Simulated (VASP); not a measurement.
# SnSeS: G0W0 gap of a sheet against vacuum, part 4 of 5

Wanted: the quasiparticle gap of a sheet of SnSeS, and how far the repeats disturb it.

VASP 6.6.1, plane waves and PAW; the level of theory is named at each step.

So far, quasiparticle gap on the mesh (eV): step 5 (G0W0, box 11 Å, bands in the sums 264) 1.90. Also gap on the k-mesh (eV): step 4 (empty bands, box 11 Å) 0.939; step 6 (ground state with more vacuum, box 12.5 Å, height 12.5) 0.940.

### Step 8. G0W0, box 12.5 Å, bands in the sums 296, height 12.5

This step: G0W0 on PBE; plane waves and PAW (Sn_d_GW, S_GW, Se_GW) (VASP 6.6.1).

G0W0 in the taller cell, at the same response cutoff, frequencies and mesh.

File INCAR:

```
SYSTEM = SnSeS
PREC = Accurate
ENCUT = 300
ISMEAR = 0
SIGMA = 0.01
LREAL = .FALSE.
GGA = PE
NBANDS = 296
ALGO = EVGW0
NELMGW = 1
ENCUTGW = 90
NOMEGA = 48
PRECFOCK = Fast
NBANDSGW = 24
LWAVE = .FALSE.
LCHARG = .FALSE.
```

File POSCAR:

```
SnSeS
1.0
    3.7385596700      0.0000000000      0.0000000000
   -1.8692798350      3.2376876478      0.0000000000
    0.0000000000      0.0000000000     12.5000000000
Sn S Se
1 1 1
Direct
    0.0000000000      0.0000000000      0.5041966426
    0.3333333333      0.6666666667      0.6220872485
    0.6666666667      0.3333333333      0.3737161088
```

File KPOINTS:

```
Automatic mesh
0
Gamma
9 9 1
0 0 0
```

Potentials, in the order of the species: Sn_d_GW, S_GW and Se_GW (PBE family, release 64).

Run with:

```
> mpirun -np 8 vasp_std
```

Log:

```text
[banner, memory and clock lines left out]
running    8 mpi-ranks, on    1 nodes
[...]
[... a notice as in an earlier step ...]

 [... a notice as in an earlier step ...]

 LDA part: xc-table for (Slater+PW92), standard interpolation
 found WAVECAR, reading the header
 POSCAR, INCAR and KPOINTS ok, starting setup
[...]
reading WAVECAR
 the WAVECAR file was read successfully
 initial charge from wavefunction
 available memory per node:     31.47 GB, setting MAXMEM to     32229

 The Fermi energy was updated, please check that it is located mid-gap
 values below the HOMO (VB) or above the LUMO (CB) will cause erroneous energies
 E-fermi :  -0.9558

 calculate exact exchange contribution
 the WAVEDER file was read successfully
energies w=
    0.000    0.000    0.422    0.000    0.842    0.000    1.258    0.000
    1.670    0.000    2.076    0.000    2.475    0.000    2.867    0.000
    3.252    0.000    3.630    0.000    4.001    0.000    4.366    0.000
[...]
total number of BLAS operations       6316.66 Gflops
NQ=   8    0.3333    0.1111    0.0000,
|.........|.........|.........|.........|.........|.........|.........|.........
 performed      11201000 updates of chi_q(r,r)
 total number of BLAS operations       7557.68 Gflops
NQ=   9    0.4444    0.1111    0.0000,
|.........|.........|.........|.........|.........|.........|.........|.........
 performed      12692000 updates of chi_q(r,r)
 total number of BLAS operations       8652.85 Gflops
NQ=  10    0.2222    0.2222    0.0000,
|.........|.........|.........|.........|.........|.........|.........|.........
 performed      14183000 updates of chi_q(r,r)
 total number of BLAS operations       9748.02 Gflops
NQ=  11    0.3333    0.2222    0.0000,
|.........|.........|.........|.........|.........|.........|.........|.........
 performed      15929000 updates of chi_q(r,r)
 total number of BLAS operations      10939.57 Gflops
NQ=  12    0.3333    0.3333    0.0000,
|.........|.........|.........|.........|.........|.........|.........|.........
 performed      16851000 updates of chi_q(r,r)
 total number of BLAS operations      11539.19 Gflops
 resolving degeneracies of screened two electron integrals

 calculate QP shifts <psi_nk| G(iteration)W_0 |psi_nk>: iteration 1
 entering main loop
```

Elapsed: 3.2 min, on 8 MPI ranks of AMD EPYC 9R45, shared host; peak memory 3.1 GiB.

From OUTCAR (step 8):

```text
 QP shifts <psi_nk| G(iteration)W_0 |psi_nk>: iteration 1
 for sc-GW calculations column KS-energies equals QP-energies in previous step
 and V_xc(KS)=  KS-energies - (<T + V_ion + V_H > + <T+V_H+V_ion>^1  + <V_x>^1)
 k-point   1 :       0.0000    0.0000    0.0000
  band No.  KS-energies  QP-energies   sigma(KS)   V_xc(KS)     V^pw_x(r,r')   Z            occupation Imag(sigma)
    ...
     10      -2.3709      -2.8736     -13.8426     -13.1489     -15.5719       0.7246       2.0000       0.1391
     11      -2.3709      -2.8736     -13.8426     -13.1489     -15.5719       0.7246       2.0000       0.1391
     12      -1.4256      -1.9496     -13.0738     -12.3643     -14.3106       0.7386       2.0000       0.1158
     13      -1.4256      -1.9496     -13.0738     -12.3643     -14.3106       0.7386       2.0000       0.1158
     14       0.2746       0.7839     -10.7115     -11.3675      -7.9478       0.7765       0.0000       0.0043
     15       1.8876       2.3607      -9.5291     -10.1279      -6.0205       0.7901       0.0000      -0.0334
     16       3.3871       3.9933     -10.3042     -11.0931      -6.2332       0.7684       0.0000      -0.0879
     17       3.3871       3.9933     -10.3042     -11.0931      -6.2332       0.7684       0.0000      -0.0879
    ...

[... 1 part as in an earlier step ...]

[... 2 further parts left out ...]
[key lines of the parts left out:]
E-fermi :  -0.9558
```

The gap is now 1.940 eV, +38 meV against the lowest cell. Of the change against the lowest cell, +1 meV is already in the starting gap. The sheet keeps a typed, unrelaxed lattice constant, and the Coulomb interaction between its repeats isn't cut. Spin-orbit coupling is left out.

### Step 9. Ground state with more vacuum, box 14 Å, height 14

This step: PBE; plane waves and PAW (Sn_d_GW, S_GW, Se_GW) (VASP 6.6.1).

The cell is made 14 Å high around the same sheet, and the chain is run again; the band count grows with the volume, so that the sums reach the same energy.

File INCAR:

```
SYSTEM = SnSeS
PREC = Accurate
ENCUT = 300
EDIFF = 1E-08
NELM = 100
ISMEAR = 0
SIGMA = 0.01
LREAL = .FALSE.
ALGO = Normal
GGA = PE
NBANDS = 19
LORBIT = 11
LWAVE = .TRUE.
LCHARG = .FALSE.
KPAR = 8
```

File POSCAR:

```
SnSeS
1.0
    3.7385596700      0.0000000000      0.0000000000
   -1.8692798350      3.2376876478      0.0000000000
    0.0000000000      0.0000000000     14.0000000000
Sn S Se
1 1 1
Direct
    0.0000000000      0.0000000000      0.5037470024
    0.3333333333      0.6666666667      0.6090064719
    0.6666666667      0.3333333333      0.3872465257
```

KPOINTS is that of step 8.

Run with:

```
> mpirun -np 8 vasp_std
```

Log:

```text
[... set-up lines as in an earlier step ...]
 entering main loop
       N       E                     dE             d eps       ncg     rms          rms(c)
DAV:   1     0.217218492214E+03    0.21722E+03   -0.81319E+03   552   0.267E+03
DAV:   2     0.202167760195E+02   -0.19700E+03   -0.18975E+03   712   0.634E+02
DAV:   3    -0.113022697189E+02   -0.31519E+02   -0.31194E+02   768   0.149E+02
DAV:   4    -0.126837711780E+02   -0.13815E+01   -0.13798E+01   674   0.258E+01
[...]
DAV:  21    -0.124591180247E+02   -0.64664E-07   -0.29635E-09   519   0.923E-04    0.607E-05
DAV:  22    -0.124591181038E+02   -0.79149E-07   -0.43885E-09   487   0.546E-04    0.258E-05
DAV:  23    -0.124591181037E+02    0.80036E-10   -0.33329E-10   488   0.462E-04
   1 F= -.12459118E+02 E0= -.12459118E+02  d E =-.466158E-78
 writing wavefunctions
```

It took 7 s on 8 MPI ranks; peak memory 1.8 GiB; 51 s of CPU time.

Parts of OUTCAR (step 9):

```text
  Total        0.5818721      0.5818721     -0.2164367      0.0000000     -0.0000000     -0.0000000
  in kB        5.5013691      5.5013691     -2.0463227      0.0000000     -0.0000000     -0.0000000
  external PRESSURE =       2.9854719 kB  Pullay stress =       0.0000000 kB

 POSITION                                       TOTAL-FORCE (eV/Angst)
 -----------------------------------------------------------------------------------
      0.00000      0.00000      7.05246         0.000000      0.000000     -0.002953
     -0.00000      2.15846      8.52609        -0.000000      0.000000      0.005777
      1.86928      1.07923      5.42145         0.000000     -0.000000     -0.002823
 -----------------------------------------------------------------------------------
    total drift:                                0.000000     -0.000000      0.001350

  FREE ENERGIE OF THE ION-ELECTRON SYSTEM (eV)
  ---------------------------------------------------
  free  energy   TOTEN  =       -12.4591181037 eV

  energy  without entropy=      -12.4591181037  energy(sigma->0) =      -12.45911810

[... 1 part as in an earlier step ...]

[... 2 further parts left out ...]
[key lines of the parts left out:]
E-fermi :  -1.7965
```

### Step 10. Empty bands, box 14 Å, height 14

The empty bands are made again, for the run that follows.

File INCAR:

```
SYSTEM = SnSeS
PREC = Accurate
ENCUT = 300
ISMEAR = 0
SIGMA = 0.01
LREAL = .FALSE.
GGA = PE
NBANDS = 336
ALGO = Exact
NELM = 1
LWAVE = .TRUE.
LCHARG = .FALSE.
LOPTICS = .TRUE.
NEDOS = 1000
CSHIFT = 0.1
```

POSCAR is that of step 9.

KPOINTS is that of step 9.

Run with:

```
> mpirun -np 8 vasp_std
```

Log:

```text
[banner, memory and clock lines left out]
running    8 mpi-ranks, on    1 nodes
[...]
[... a notice as in an earlier step ...]

 LDA part: xc-table for (Slater+PW92), standard interpolation
 found WAVECAR, reading the header
  number of bands has changed, file:    19 present:   336
  trying to continue reading WAVECAR, but it might fail
 POSCAR, INCAR and KPOINTS ok, starting setup
[...]
reading WAVECAR
 random initialization beyond band           19
 the WAVECAR file was read successfully
 initial charge from wavefunction
 entering main loop
       N       E                     dE             d eps       ncg     rms          rms(c)
DIA:   1    -0.124591181087E+02   -0.12459E+02    0.00000E+00     0   0.000E+00
   1 F= -.12459118E+02 E0= -.12459118E+02  d E =-.235130E-32
 writing wavefunctions
 optical routines
 imaginary and real dielectric function
 recalculating local potential from charge density
 direction            1
 direction            2
 direction            3
```

Run time: 30 s. Hardware: 8 MPI ranks; peak memory 2.5 GiB; 3.9 min of CPU time.

From OUTCAR (step 10):

```text
  Total        0.5815465      0.5815465     -0.2167962     -0.0000000     -0.0000000      0.0000000
  in kB        5.4982915      5.4982915     -2.0497219     -0.0000000     -0.0000000      0.0000000
  external PRESSURE =       2.9822870 kB  Pullay stress =       0.0000000 kB

 POSITION                                       TOTAL-FORCE (eV/Angst)
 -----------------------------------------------------------------------------------
      0.00000      0.00000      7.05246        -0.000000     -0.000000     -0.002929
     -0.00000      2.15846      8.52609         0.000000     -0.000000      0.005762
      1.86928      1.07923      5.42145        -0.000000      0.000000     -0.002833
 -----------------------------------------------------------------------------------
    total drift:                                0.000000     -0.000000      0.001380

  FREE ENERGIE OF THE ION-ELECTRON SYSTEM (eV)
  ---------------------------------------------------
  free  energy   TOTEN  =       -12.4591181087 eV

  energy  without entropy=      -12.4591181087  energy(sigma->0) =      -12.45911811

[... 1 part as in an earlier step ...]

[... 2 further parts left out ...]
[key lines of the parts left out:]
E-fermi :  -1.8461
```

WAVECAR now holds 336 bands for 26 electrons.

### Step 11. G0W0, box 14 Å, bands in the sums 336, height 14

This step: G0W0 on PBE; plane waves and PAW (Sn_d_GW, S_GW, Se_GW) (VASP 6.6.1).

File INCAR:

```
SYSTEM = SnSeS
PREC = Accurate
ENCUT = 300
ISMEAR = 0
SIGMA = 0.01
LREAL = .FALSE.
GGA = PE
NBANDS = 336
ALGO = EVGW0
NELMGW = 1
ENCUTGW = 90
NOMEGA = 48
PRECFOCK = Fast
NBANDSGW = 24
LWAVE = .FALSE.
LCHARG = .FALSE.
```

POSCAR is that of step 10.

KPOINTS is that of step 10.

Run with:

```
> mpirun -np 8 vasp_std
```

Log:

```text
[banner, memory and clock lines left out]
running    8 mpi-ranks, on    1 nodes
[...]
[... a notice as in an earlier step ...]

 [... a notice as in an earlier step ...]

 LDA part: xc-table for (Slater+PW92), standard interpolation
 found WAVECAR, reading the header
 POSCAR, INCAR and KPOINTS ok, starting setup
[...]
reading WAVECAR
 the WAVECAR file was read successfully
 initial charge from wavefunction
 available memory per node:     32.78 GB, setting MAXMEM to     33564

 The Fermi energy was updated, please check that it is located mid-gap
 values below the HOMO (VB) or above the LUMO (CB) will cause erroneous energies
 E-fermi :  -1.4575

 calculate exact exchange contribution
 the WAVEDER file was read successfully
energies w=
    0.000    0.000    0.421    0.000    0.840    0.000    1.256    0.000
    1.667    0.000    2.073    0.000    2.471    0.000    2.863    0.000
    3.247    0.000    3.624    0.000    3.995    0.000    4.359    0.000
[...]
total number of BLAS operations       8970.98 Gflops
NQ=   8    0.3333    0.1111    0.0000,
|.........|.........|.........|.........|.........|.........|.........|.........
 performed      12745000 updates of chi_q(r,r)
 total number of BLAS operations      10765.22 Gflops
NQ=   9    0.4444    0.1111    0.0000,
|.........|.........|.........|.........|.........|.........|.........|.........
 performed      14441000 updates of chi_q(r,r)
 total number of BLAS operations      12288.16 Gflops
NQ=  10    0.2222    0.2222    0.0000,
|.........|.........|.........|.........|.........|.........|.........|.........
 performed      16137000 updates of chi_q(r,r)
 total number of BLAS operations      13774.95 Gflops
NQ=  11    0.3333    0.2222    0.0000,
|.........|.........|.........|.........|.........|.........|.........|.........
 performed      18123000 updates of chi_q(r,r)
 total number of BLAS operations      15569.19 Gflops
NQ=  12    0.3333    0.3333    0.0000,
|.........|.........|.........|.........|.........|.........|.........|.........
 performed      19174000 updates of chi_q(r,r)
 total number of BLAS operations      16468.40 Gflops
 resolving degeneracies of screened two electron integrals

 calculate QP shifts <psi_nk| G(iteration)W_0 |psi_nk>: iteration 1
 entering main loop
```

Run time: 4.1 min. Hardware: 8 MPI ranks; peak memory 3.5 GiB; 33 min of CPU time.

OUTCAR, selected parts (step 11):

```text
 QP shifts <psi_nk| G(iteration)W_0 |psi_nk>: iteration 1
 for sc-GW calculations column KS-energies equals QP-energies in previous step
 and V_xc(KS)=  KS-energies - (<T + V_ion + V_H > + <T+V_H+V_ion>^1  + <V_x>^1)
 k-point   1 :       0.0000    0.0000    0.0000
  band No.  KS-energies  QP-energies   sigma(KS)   V_xc(KS)     V^pw_x(r,r')   Z            occupation Imag(sigma)
    ...
     10      -2.8717      -3.3904     -13.8663     -13.1486     -15.5852       0.7227       2.0000       0.1478
     11      -2.8717      -3.3904     -13.8663     -13.1486     -15.5852       0.7227       2.0000       0.1478
     12      -1.9275      -2.4685     -13.0988     -12.3644     -14.3265       0.7367       2.0000       0.1231
     13      -1.9275      -2.4685     -13.0988     -12.3644     -14.3265       0.7367       2.0000       0.1231
     14      -0.2250       0.3153     -10.6863     -11.3846      -7.9431       0.7737       0.0000       0.0362
     15       1.3859       1.8860      -9.4916     -10.1263      -5.9997       0.7880       0.0000      -0.0048
     16       2.8859       3.5205     -10.2645     -11.0929      -6.2292       0.7659       0.0000      -0.0444
     17       2.8859       3.5205     -10.2645     -11.0929      -6.2292       0.7659       0.0000      -0.0444
    ...

[... 1 part as in an earlier step ...]

[... 2 further parts left out ...]
[key lines of the parts left out:]
E-fermi :  -1.4575
```

The gap is now 1.985 eV, +83 meV against the lowest cell. Of the change against the lowest cell, +1 meV is already in the starting gap. The sheet keeps a typed, unrelaxed lattice constant, and the Coulomb interaction between its repeats isn't cut. Spin-orbit coupling is left out.

### Step 12. Ground state with more vacuum, box 18 Å, height 18

This step: PBE; plane waves and PAW (Sn_d_GW, S_GW, Se_GW) (VASP 6.6.1).

The cell is made 18 Å high around the same sheet, and the chain is run again; the band count grows with the volume, so that the sums reach the same energy.

File INCAR:

```
SYSTEM = SnSeS
PREC = Accurate
ENCUT = 300
EDIFF = 1E-08
NELM = 100
ISMEAR = 0
SIGMA = 0.01
LREAL = .FALSE.
ALGO = Normal
GGA = PE
NBANDS = 19
LORBIT = 11
LWAVE = .TRUE.
LCHARG = .FALSE.
KPAR = 8
```

File POSCAR:

```
SnSeS
1.0
    3.7385596700      0.0000000000      0.0000000000
   -1.8692798350      3.2376876478      0.0000000000
    0.0000000000      0.0000000000     18.0000000000
Sn S Se
1 1 1
Direct
    0.0000000000      0.0000000000      0.5029143352
    0.3333333333      0.6666666667      0.5847828115
    0.6666666667      0.3333333333      0.4123028533
```

KPOINTS is that of step 11.

Run with:

```
> mpirun -np 8 vasp_std
```

Log:

```text
[... set-up lines as in an earlier step ...]
 entering main loop
       N       E                     dE             d eps       ncg     rms          rms(c)
DAV:   1     0.220749014584E+03    0.22075E+03   -0.80429E+03   554   0.221E+03
DAV:   2     0.216643108678E+02   -0.19908E+03   -0.19286E+03   800   0.534E+02
DAV:   3    -0.104647516801E+02   -0.32129E+02   -0.31959E+02   714   0.150E+02
DAV:   4    -0.126927546628E+02   -0.22280E+01   -0.22256E+01   730   0.306E+01
[...]
DAV:  23    -0.124594550873E+02   -0.39536E-07   -0.83772E-10   552   0.719E-04    0.136E-05
DAV:  24    -0.124594551143E+02   -0.27048E-07   -0.53611E-10   508   0.425E-04    0.118E-05
DAV:  25    -0.124594551164E+02   -0.20573E-08   -0.22221E-10   466   0.371E-04
   1 F= -.12459455E+02 E0= -.12459455E+02  d E =-.733541E-23
 writing wavefunctions
```

Wall time 10 s (8 MPI ranks); peak memory 2.1 GiB.

From OUTCAR (step 12):

```text
  Total        0.5822489      0.5822489     -0.2111977      0.0000000      0.0000000      0.0000000
  in kB        4.2816137      4.2816137     -1.5530594      0.0000000      0.0000000      0.0000000
  external PRESSURE =       2.3367227 kB  Pullay stress =       0.0000000 kB

 POSITION                                       TOTAL-FORCE (eV/Angst)
 -----------------------------------------------------------------------------------
      0.00000      0.00000      9.05246        -0.000000     -0.000000     -0.001008
     -0.00000      2.15846     10.52609        -0.000000     -0.000000      0.004533
      1.86928      1.07923      7.42145         0.000000      0.000000     -0.003525
 -----------------------------------------------------------------------------------
    total drift:                                0.000000      0.000000     -0.000998

  FREE ENERGIE OF THE ION-ELECTRON SYSTEM (eV)
  ---------------------------------------------------
  free  energy   TOTEN  =       -12.4594551164 eV

  energy  without entropy=      -12.4594551164  energy(sigma->0) =      -12.45945512

[... 1 part as in an earlier step ...]

[... 2 further parts left out ...]
[key lines of the parts left out:]
E-fermi :  -2.7896
```

### Step 13. Empty bands, box 18 Å, height 18

The empty bands are made again, for the run that follows.

File INCAR:

```
SYSTEM = SnSeS
PREC = Accurate
ENCUT = 300
ISMEAR = 0
SIGMA = 0.01
LREAL = .FALSE.
GGA = PE
NBANDS = 424
ALGO = Exact
NELM = 1
LWAVE = .TRUE.
LCHARG = .FALSE.
LOPTICS = .TRUE.
NEDOS = 1000
CSHIFT = 0.1
```

POSCAR is that of step 12.

KPOINTS is that of step 12.

Run with:

```
> mpirun -np 8 vasp_std
```

Log:

```text
[banner, memory and clock lines left out]
running    8 mpi-ranks, on    1 nodes
[...]
[... a notice as in an earlier step ...]

 LDA part: xc-table for (Slater+PW92), standard interpolation
 found WAVECAR, reading the header
  number of bands has changed, file:    19 present:   424
  trying to continue reading WAVECAR, but it might fail
 POSCAR, INCAR and KPOINTS ok, starting setup
[...]
reading WAVECAR
 random initialization beyond band           19
 the WAVECAR file was read successfully
 initial charge from wavefunction
 entering main loop
       N       E                     dE             d eps       ncg     rms          rms(c)
DIA:   1    -0.124594551208E+02   -0.12459E+02    0.00000E+00     0   0.000E+00
   1 F= -.12459455E+02 E0= -.12459455E+02  d E =-.768031E-34
 writing wavefunctions
 optical routines
 imaginary and real dielectric function
 recalculating local potential from charge density
 direction            1
 direction            2
 direction            3
```

Elapsed: 69 s, on 8 MPI ranks; peak memory 3.4 GiB.

From OUTCAR (step 13):

```text
  Total        0.5819049      0.5819049     -0.2115685      0.0000000      0.0000000     -0.0000000
  in kB        4.2790838      4.2790838     -1.5557858      0.0000000      0.0000000     -0.0000000
  external PRESSURE =       2.3341273 kB  Pullay stress =       0.0000000 kB

 POSITION                                       TOTAL-FORCE (eV/Angst)
 -----------------------------------------------------------------------------------
      0.00000      0.00000      9.05246         0.000000     -0.000000     -0.001001
     -0.00000      2.15846     10.52609         0.000000     -0.000000      0.004531
      1.86928      1.07923      7.42145        -0.000000      0.000000     -0.003530
 -----------------------------------------------------------------------------------
    total drift:                                0.000000      0.000000     -0.000974

  FREE ENERGIE OF THE ION-ELECTRON SYSTEM (eV)
  ---------------------------------------------------
  free  energy   TOTEN  =       -12.4594551208 eV

  energy  without entropy=      -12.4594551208  energy(sigma->0) =      -12.45945512

[... 1 part as in an earlier step ...]

[... 2 further parts left out ...]
[key lines of the parts left out:]
E-fermi :  -2.7727
```

WAVECAR now holds 424 bands for 26 electrons.

(Part 4 of 5 ends here.)

[Lines on the potential files, build, host, timing and source positions are cut from VASP's logs without a mark.]

[Logs are printed without paths, hosts, clocks, repeated set-up lines and the standing remarks that a program may print on its own settings, such as how far it seeks lower states.]

[Hosts, paths, dates, database ids (printed as entryN), source tags and the programs' standing remarks are cut or masked in the printed files.]

[Pressures printed for these runs are not shown converged in the cutoff: they can be off by several GPa and have the wrong sign.]

[In band tables of VASP the shares of atoms and orbitals are scaled to a sum of 1 inside the atoms' spheres.]
